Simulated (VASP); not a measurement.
Method: PBEsol GGA, VASP's PBE PAW potentials (set 64) (plane waves; VASP).

A VASP calculation is set up with these files.

### INCAR
```
ALGO  =  Normal
EDIFF  =  1E-6
ENCUT  =  400
GGA  =  PS
ISIF  =  2
ISMEAR  =  -1
LASPH  =  .True.
LCHARG  =  .False.
LMAXMIX  =  4
LREAL  =  .False.
LWAVE  =  .False.
NELM  =  100
PREC  =  Accurate
SIGMA  =  0.1
SYSTEM  =  YB2
```

**KPOINTS**
```
Automatic mesh
0
Gamma
8 8 6
0 0 0
```

File POSCAR:
```
YB2
1.0
  3.2348230000   0.0000000000   0.0000000000
 -1.6174120000   2.8014390000   0.0000000000
  0.0000000000   0.0000000000   3.7852500000
Y B
1 2
direct
  0.0000000000   0.0000000000   0.0000000000
  0.3333330000   0.6666670000   0.5000000000
  0.6666670000   0.3333330000   0.5000000000
```

POTCAR, in this order: Y_sv B (PBE.64 set). Program: vasp_std.

What VASP printed:

File OSZICAR:
```
       N       E                     dE             d eps       ncg     rms          rms(c)
DAV:   1     0.334217578566E+02    0.33422E+02   -0.73193E+03   968   0.110E+03
DAV:   2    -0.228644551271E+02   -0.56286E+02   -0.53304E+02  1152   0.214E+02
DAV:   3    -0.247937072064E+02   -0.19293E+01   -0.19159E+01  1396   0.329E+01
DAV:   4    -0.248387518109E+02   -0.45045E-01   -0.45019E-01  1256   0.511E+00
DAV:   5    -0.248405339444E+02   -0.17821E-02   -0.17821E-02  1432   0.702E-01    0.393E+01
DAV:   6    -0.228789976443E+02    0.19615E+01   -0.45207E+00  1176   0.136E+01    0.308E+01
DAV:   7    -0.228540655412E+02    0.24932E-01   -0.18182E+00  1380   0.843E+00    0.121E+01
DAV:   8    -0.228233042138E+02    0.30761E-01   -0.80163E-01  1136   0.609E+00    0.277E+00
DAV:   9    -0.227957512238E+02    0.27553E-01   -0.16430E-01  1136   0.273E+00    0.656E-01
DAV:  10    -0.227941963154E+02    0.15549E-02   -0.94096E-03  1188   0.805E-01    0.314E-01
DAV:  11    -0.227942319524E+02   -0.35637E-04   -0.50162E-04  1248   0.197E-01    0.394E-02
DAV:  12    -0.227942312099E+02    0.74255E-06   -0.14339E-05  1244   0.330E-02    0.952E-03
DAV:  13    -0.227942308155E+02    0.39432E-06   -0.17544E-06  1020   0.931E-03
   1 F= -.22794231E+02 E0= -.22779032E+02  d E =-.303976E-01
```

OUTCAR:
```
------------------------ aborting loop because EDIFF is reached ----------------------------------------
  FORCE on cell =-STRESS in cart. coord.  units (eV):
  Direction    XX          YY          ZZ          XY          YZ          ZX
  --------------------------------------------------------------------------------------
  Total        1.2799620      1.2799621      1.3117133     -0.0000002     -0.0000000      0.0000000
  in kB       59.7835072     59.7835117     61.2665231     -0.0000107     -0.0000000      0.0000000
  external PRESSURE =      60.2778473 kB  Pullay stress =       0.0000000 kB
  volume of cell :       34.30
      direct lattice vectors                 reciprocal lattice vectors
     3.234823000  0.000000000  0.000000000     0.309135925  0.178479758  0.000000000
    -1.617412000  2.801439000  0.000000000     0.000000000  0.356959406  0.000000000
     0.000000000  0.000000000  3.785250000     0.000000000  0.000000000  0.264183343
  FREE ENERGIE OF THE ION-ELECTRON SYSTEM (eV)
  ---------------------------------------------------
  free  energy   TOTEN  =       -22.7942308155 eV

  energy  without entropy=      -22.7638332003  energy(sigma->0) =      -22.77903201
```
(Selected blocks of OUTCAR.)

At this cut-off the stress carries a Pulay error, which pulls relaxed volumes low.

The structure comes from a computed database's YB2 entry (P6/mmm); how it stands against other phases isn't given here. The cell was not relaxed at this level, and its volume differs by -5.9 % from the start's. The electron count is odd and the run is not spin-polarised, which forces a metal.
